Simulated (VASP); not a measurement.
Here is the system:

```xyz
2
Lattice="1.7784 1.0268 3.2979 -1.7784 1.0268 3.2979 0.0000 -2.0535 3.2979" Properties=species:S:1:pos:R:3 pbc="T T T"
Al     0.0000     0.0000     2.2512
Al     0.0000     0.0000     7.6424
```

Calculation: PBEsol GGA, VASP's PBE PAW potentials (set 64) (plane waves; VASP). Numerical set-up: 400 eV cut-off, 11×11×11 Γ-centred mesh, first-order Methfessel-Paxton smearing of 0.10 eV, potentials Al.

Energy and stress use the plane-wave basis of the starting cell.

The ions, cell shape and volume are relaxed. Which structure does the run end with?

```xyz
2
Lattice="1.4118 0.8151 4.6948 -1.4118 0.8151 4.6948 0.0000 -1.6302 4.6948" Properties=species:S:1:pos:R:3 pbc="T T T"
Al     0.0000     0.0000     3.5206
Al     0.0000     0.0000    10.5638
```
Space group R-3m (166), at a tolerance of 0.03 Å. This is in essence fcc aluminium: the layers have become evenly spaced. The slight stretch left along the threefold axis, which keeps the space group from being Fm-3m, is numerical (basis of the starting cell, k-mesh) and no property of Al.

How do energy and volume change from the first to the last step? (The table lists the first 25 steps.)

The energy (σ→0) changes by -759.0 meV/atom and the volume by -10.3 %, in 30 ionic steps.

```csv
step,E(σ→0) (eV),max force (eV/Å),pressure (GPa),volume (Å³)
1,-6.6722,3.124,13.13,36.13
2,-7.2656,0.561,-5.51,44.43
3,-7.2761,0.795,-4.08,43.15
4,-7.4045,0.451,-2.30,40.81
5,-7.4553,0.084,0.44,38.64
6,-7.4991,0.182,0.03,38.51
7,-7.7002,0.488,-1.37,37.86
8,-7.9541,0.957,-3.35,35.51
9,-8.0418,1.139,-1.60,33.96
10,-7.6523,1.278,15.63,30.20
11,-8.0382,1.205,-0.88,33.72
12,-7.9654,1.252,4.77,32.04
13,-8.0377,1.211,-0.17,33.47
14,-8.0628,1.065,-0.26,33.37
15,-8.0695,0.963,-0.02,33.28
16,-8.0927,0.876,-0.43,33.28
17,-8.1470,0.598,-1.41,33.29
18,-8.1799,0.023,-2.18,33.28
19,-8.1811,0.081,-2.11,33.29
20,-8.1877,0.035,-0.49,32.58
21,-8.1881,0.019,0.07,32.36
22,-8.1882,0.012,0.05,32.38
23,-8.1887,0.007,-0.05,32.43
24,-8.1897,0.048,-0.28,32.54
25,-8.1898,0.049,-0.23,32.53
```

The structure was generated: Al was put into the A7 type (R-3m), which need not be its known phase. This run relaxes it. Symmetry was kept, so distortions that lower it aren't found.
